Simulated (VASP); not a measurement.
Data:

```yaml
crystal:
  lattice:
    - [3.82520, 0.00000, 0.00000]
    - [0.00000, 3.82520, 0.00000]
    - [0.00000, 0.00000, 3.82520]
  atoms:
    - { symbol: Cu, position: [0.00000, 0.50000, 0.50000] }
    - { symbol: Cu, position: [0.50000, 0.00000, 0.50000] }
    - { symbol: Cu, position: [0.50000, 0.50000, 0.00000] }
    - { symbol: Au, position: [0.00000, 0.00000, 0.00000] }
```

The numbers are results of PBEsol GGA, VASP's PBE PAW potentials (set 64) (plane waves; VASP), not measurements. Run with 480 eV cut-off, 8×8×8 Γ-centred mesh, first-order Methfessel-Paxton smearing of 0.10 eV, potentials Cu Au.

Question: Give the stress tensor in GPa (positive for a compressed cell).

Answer: 
```
-11.60    0.00    0.00
  0.00  -11.60    0.00
  0.00    0.00  -11.60
```
The pressure is its mean diagonal, -11.60 GPa.

The compound is Cu3Au in the L1_2 structure. This cell was strained or had an atom moved on purpose.
